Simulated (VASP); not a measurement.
OSZICAR of a VASP molecular dynamics run on TiN (64 atoms, Γ point only, thermostat ramped from 2000 to 300 K):

**OSZICAR**
```
...
DAV:   1    -0.619667292184E+03   -0.74380E-02   -0.12056E-02   640   0.157E+00    0.474E-02
RMM:   2    -0.619667813882E+03   -0.52170E-03   -0.61224E-03   440   0.212E-01    0.283E-02
RMM:   3    -0.619668009899E+03   -0.19602E-03   -0.21374E-03   471   0.877E-02    0.232E-02
RMM:   4    -0.619668065152E+03   -0.55253E-04   -0.63907E-04   483   0.377E-02    0.185E-02
RMM:   5    -0.619668088916E+03   -0.23763E-04   -0.27152E-04   329   0.155E-02    0.148E-02
RMM:   6    -0.619668103095E+03   -0.14179E-04   -0.15728E-04   290   0.997E-03    0.105E-02
RMM:   7    -0.619668113890E+03   -0.10796E-04   -0.11402E-04   291   0.681E-03    0.755E-03
RMM:   8    -0.619668120984E+03   -0.70940E-05   -0.74964E-05   291   0.480E-03
    190 T=   167. E= -.60619398E+03 F= -.61966812E+03 E0= -.61781591E+03  EK= 0.13573E+01 SP= 0.12E+02 SK= 0.21E+00
       N       E                     dE             d eps       ncg     rms          rms(c)
DAV:   1    -0.619668824963E+03   -0.71107E-03   -0.11180E-02   656   0.156E+00    0.462E-02
RMM:   2    -0.619669338186E+03   -0.51322E-03   -0.60240E-03   439   0.205E-01    0.274E-02
RMM:   3    -0.619669554889E+03   -0.21670E-03   -0.23252E-03   472   0.860E-02    0.212E-02
RMM:   4    -0.619669610784E+03   -0.55895E-04   -0.64007E-04   466   0.366E-02    0.168E-02
RMM:   5    -0.619669638716E+03   -0.27932E-04   -0.30453E-04   337   0.157E-02    0.134E-02
RMM:   6    -0.619669654619E+03   -0.15903E-04   -0.17453E-04   289   0.962E-03    0.954E-03
RMM:   7    -0.619669666398E+03   -0.11779E-04   -0.12369E-04   291   0.649E-03    0.650E-03
RMM:   8    -0.619669673868E+03   -0.74699E-05   -0.78613E-05   290   0.461E-03
    191 T=   163. E= -.60645853E+03 F= -.61966967E+03 E0= -.61781757E+03  EK= 0.13265E+01 SP= 0.12E+02 SK= 0.17E+00
       N       E                     dE             d eps       ncg     rms          rms(c)
DAV:   1    -0.619664924430E+03    0.47420E-02   -0.13133E-02   640   0.153E+00    0.457E-02
RMM:   2    -0.619665465454E+03   -0.54102E-03   -0.63432E-03   440   0.213E-01    0.345E-02
RMM:   3    -0.619665672505E+03   -0.20705E-03   -0.23149E-03   468   0.891E-02    0.218E-02
RMM:   4    -0.619665732222E+03   -0.59717E-04   -0.67821E-04   483   0.378E-02    0.182E-02
RMM:   5    -0.619665758618E+03   -0.26396E-04   -0.29799E-04   330   0.159E-02    0.140E-02
RMM:   6    -0.619665774652E+03   -0.16034E-04   -0.17870E-04   290   0.102E-02    0.977E-03
RMM:   7    -0.619665786523E+03   -0.11871E-04   -0.12490E-04   289   0.686E-03    0.694E-03
RMM:   8    -0.619665795148E+03   -0.86251E-05   -0.90334E-05   290   0.486E-03
    192 T=   159. E= -.60672463E+03 F= -.61966580E+03 E0= -.61781360E+03  EK= 0.12946E+01 SP= 0.12E+02 SK= 0.13E+00
       N       E                     dE             d eps       ncg     rms          rms(c)
DAV:   1    -0.619657483933E+03    0.83026E-02   -0.15091E-02   632   0.151E+00    0.475E-02
RMM:   2    -0.619658011577E+03   -0.52764E-03   -0.61800E-03   438   0.215E-01    0.324E-02
RMM:   3    -0.619658210597E+03   -0.19902E-03   -0.22182E-03   467   0.896E-02    0.238E-02
RMM:   4    -0.619658264913E+03   -0.54316E-04   -0.63712E-04   476   0.379E-02    0.189E-02
RMM:   5    -0.619658291041E+03   -0.26128E-04   -0.29892E-04   336   0.164E-02    0.151E-02
RMM:   6    -0.619658306781E+03   -0.15740E-04   -0.17707E-04   290   0.106E-02    0.105E-02
RMM:   7    -0.619658319010E+03   -0.12229E-04   -0.12842E-04   289   0.716E-03    0.792E-03
RMM:   8    -0.619658327825E+03   -0.88154E-05   -0.92597E-05   291   0.497E-03
    193 T=   155. E= -.60699200E+03 F= -.61965833E+03 E0= -.61780622E+03  EK= 0.12631E+01 SP= 0.11E+02 SK= 0.99E-01
       N       E                     dE             d eps       ncg     rms          rms(c)
DAV:   1    -0.619648457703E+03    0.98613E-02   -0.16636E-02   640   0.149E+00    0.491E-02
RMM:   2    -0.619648982306E+03   -0.52460E-03   -0.61357E-03   436   0.209E-01    0.295E-02
RMM:   3    -0.619649200918E+03   -0.21861E-03   -0.23582E-03   469   0.872E-02    0.237E-02
RMM:   4    -0.619649262137E+03   -0.61219E-04   -0.71105E-04   471   0.367E-02    0.186E-02
RMM:   5    -0.619649292098E+03   -0.29961E-04   -0.34348E-04   334   0.166E-02    0.147E-02
RMM:   6    -0.619649310810E+03   -0.18712E-04   -0.20683E-04   292   0.107E-02    0.102E-02
RMM:   7    -0.619649324111E+03   -0.13301E-04   -0.13804E-04   290   0.719E-03    0.797E-03
RMM:   8    -0.619649333226E+03   -0.91145E-05   -0.94512E-05   290   0.478E-03
    194 T=   152. E= -.60726032E+03 F= -.61964933E+03 E0= -.61779787E+03  EK= 0.12340E+01 SP= 0.11E+02 SK= 0.72E-01
       N       E                     dE             d eps       ncg     rms          rms(c)
DAV:   1    -0.619640310395E+03    0.90137E-02   -0.15549E-02   648   0.147E+00    0.472E-02
RMM:   2    -0.619640842978E+03   -0.53258E-03   -0.61760E-03   439   0.209E-01    0.288E-02
RMM:   3    -0.619641059615E+03   -0.21664E-03   -0.23671E-03   466   0.871E-02    0.246E-02
RMM:   4    -0.619641120371E+03   -0.60756E-04   -0.71334E-04   481   0.377E-02    0.189E-02
RMM:   5    -0.619641148681E+03   -0.28310E-04   -0.33097E-04   332   0.165E-02    0.149E-02
RMM:   6    -0.619641166508E+03   -0.17828E-04   -0.19876E-04   292   0.107E-02    0.102E-02
RMM:   7    -0.619641178784E+03   -0.12276E-04   -0.12832E-04   292   0.731E-03    0.798E-03
RMM:   8    -0.619641187465E+03   -0.86810E-05   -0.90753E-05   290   0.476E-03
    195 T=   149. E= -.60752951E+03 F= -.61964119E+03 E0= -.61779067E+03  EK= 0.12094E+01 SP= 0.11E+02 SK= 0.50E-01
       N       E                     dE             d eps       ncg     rms          rms(c)
DAV:   1    -0.619635387288E+03    0.57915E-02   -0.12782E-02   648   0.145E+00    0.427E-02
RMM:   2    -0.619635859008E+03   -0.47172E-03   -0.55327E-03   443   0.192E-01    0.260E-02
RMM:   3    -0.619636044904E+03   -0.18590E-03   -0.20419E-03   468   0.793E-02    0.223E-02
RMM:   4    -0.619636103661E+03   -0.58757E-04   -0.67631E-04   471   0.343E-02    0.171E-02
RMM:   5    -0.619636132863E+03   -0.29202E-04   -0.33130E-04   320   0.152E-02    0.134E-02
RMM:   6    -0.619636150408E+03   -0.17545E-04   -0.19408E-04   291   0.101E-02    0.927E-03
RMM:   7    -0.619636162586E+03   -0.12178E-04   -0.12723E-04   291   0.695E-03    0.747E-03
RMM:   8    -0.619636171278E+03   -0.86921E-05   -0.91202E-05   290   0.472E-03
    196 T=   146. E= -.60779953E+03 F= -.61963617E+03 E0= -.61778647E+03  EK= 0.11910E+01 SP= 0.11E+02 SK= 0.33E-01
       N       E                     dE             d eps       ncg     rms          rms(c)
DAV:   1    -0.619635399869E+03    0.76272E-03   -0.13722E-02   632   0.143E+00    0.399E-02
RMM:   2    -0.619635810909E+03   -0.41104E-03   -0.48669E-03   436   0.182E-01    0.214E-02
RMM:   3    -0.619635995387E+03   -0.18448E-03   -0.19476E-03   468   0.761E-02    0.214E-02
RMM:   4    -0.619636053190E+03   -0.57802E-04   -0.66403E-04   467   0.335E-02    0.178E-02
RMM:   5    -0.619636081955E+03   -0.28765E-04   -0.33426E-04   323   0.149E-02    0.134E-02
RMM:   6    -0.619636100139E+03   -0.18184E-04   -0.19973E-04   291   0.996E-03    0.961E-03
RMM:   7    -0.619636113739E+03   -0.13600E-04   -0.14179E-04   290   0.731E-03    0.740E-03
RMM:   8    -0.619636123210E+03   -0.94702E-05   -0.99193E-05   291   0.466E-03
    197 T=   145. E= -.60807029E+03 F= -.61963612E+03 E0= -.61778730E+03  EK= 0.11805E+01 SP= 0.10E+02 SK= 0.19E-01
       N       E                     dE             d eps       ncg     rms          rms(c)
DAV:   1    -0.619641352467E+03   -0.52387E-02   -0.13160E-02   638   0.143E+00    0.394E-02
RMM:   2    -0.619641747772E+03   -0.39531E-03   -0.46950E-03   437   0.181E-01    0.214E-02
RMM:   3    -0.619641918730E+03   -0.17096E-03   -0.18216E-03   471   0.753E-02    0.203E-02
RMM:   4    -0.619641972927E+03   -0.54196E-04   -0.62057E-04   461   0.326E-02    0.163E-02
RMM:   5    -0.619641999836E+03   -0.26909E-04   -0.30824E-04   320   0.146E-02    0.120E-02
RMM:   6    -0.619642017096E+03   -0.17260E-04   -0.18810E-04   291   0.977E-03    0.862E-03
RMM:   7    -0.619642030217E+03   -0.13121E-04   -0.13659E-04   290   0.680E-03    0.672E-03
RMM:   8    -0.619642039633E+03   -0.94159E-05   -0.97469E-05   289   0.460E-03
    198 T=   145. E= -.60834172E+03 F= -.61964204E+03 E0= -.61779416E+03  EK= 0.11785E+01 SP= 0.10E+02 SK= 0.96E-02
       N       E                     dE             d eps       ncg     rms          rms(c)
DAV:   1    -0.619652676465E+03   -0.10646E-01   -0.12922E-02   640   0.144E+00    0.397E-02
RMM:   2    -0.619653142427E+03   -0.46596E-03   -0.53842E-03   440   0.194E-01    0.240E-02
RMM:   3    -0.619653333830E+03   -0.19140E-03   -0.20574E-03   471   0.804E-02    0.222E-02
RMM:   4    -0.619653387975E+03   -0.54144E-04   -0.63229E-04   475   0.347E-02    0.187E-02
RMM:   5    -0.619653413942E+03   -0.25968E-04   -0.30559E-04   326   0.152E-02    0.140E-02
RMM:   6    -0.619653430337E+03   -0.16395E-04   -0.18254E-04   291   0.102E-02    0.103E-02
RMM:   7    -0.619653442856E+03   -0.12519E-04   -0.13130E-04   290   0.727E-03    0.756E-03
RMM:   8    -0.619653451595E+03   -0.87387E-05   -0.90402E-05   290   0.490E-03
    199 T=   145. E= -.60861336E+03 F= -.61965345E+03 E0= -.61780702E+03  EK= 0.11845E+01 SP= 0.99E+01 SK= 0.35E-02
       N       E                     dE             d eps       ncg     rms          rms(c)
DAV:   1    -0.619668568319E+03   -0.15125E-01   -0.12390E-02   624   0.147E+00    0.430E-02
RMM:   2    -0.619669056255E+03   -0.48794E-03   -0.56365E-03   440   0.196E-01    0.244E-02
RMM:   3    -0.619669250526E+03   -0.19427E-03   -0.20919E-03   470   0.804E-02    0.213E-02
RMM:   4    -0.619669311059E+03   -0.60533E-04   -0.69829E-04   478   0.349E-02    0.167E-02
RMM:   5    -0.619669340073E+03   -0.29014E-04   -0.33050E-04   321   0.152E-02    0.124E-02
RMM:   6    -0.619669359945E+03   -0.19872E-04   -0.21286E-04   292   0.100E-02    0.949E-03
RMM:   7    -0.619669373732E+03   -0.13787E-04   -0.14351E-04   290   0.677E-03    0.723E-03
RMM:   8    -0.619669383753E+03   -0.10022E-04   -0.10348E-04   289   0.461E-03    0.521E-03
RMM:   9    -0.619669390770E+03   -0.70170E-05   -0.74600E-05   281   0.391E-03
    200 T=   147. E= -.60888500E+03 F= -.61966939E+03 E0= -.61782501E+03  EK= 0.11977E+01 SP= 0.96E+01 SK= 0.54E-03
```

Problem. Which electronic solver shows in the log?

Solution. It is blocked Davidson (ALGO = Normal, or the opening steps of other solvers) and then RMM-DIIS (ALGO = Fast or VeryFast). The INCAR had ALGO = Fast.

Problem. Can the final energy be trusted as converged?

Solution. Electronically, yes: in the last step the energy change fell below EDIFF = 1E-5 after 9 iterations, far from NELM = 100. That covers the self-consistency loop only: TiN is a metal, and the Γ point alone in a 64-atom cell doesn't give an energy converged in k-points. It is also the energy of one snapshot of moving atoms, not of a relaxed crystal. VASP also warned that the electronic loop ran out of iterations during the run; that was at an earlier step than those shown, so the trajectory as a whole needs a check (PBE GGA, plane waves, VASP's PBE PAW potentials (set 64)).

The cell is a supercell, built from TiN (rock salt). Its lattice is the typed one, not relaxed at this level.
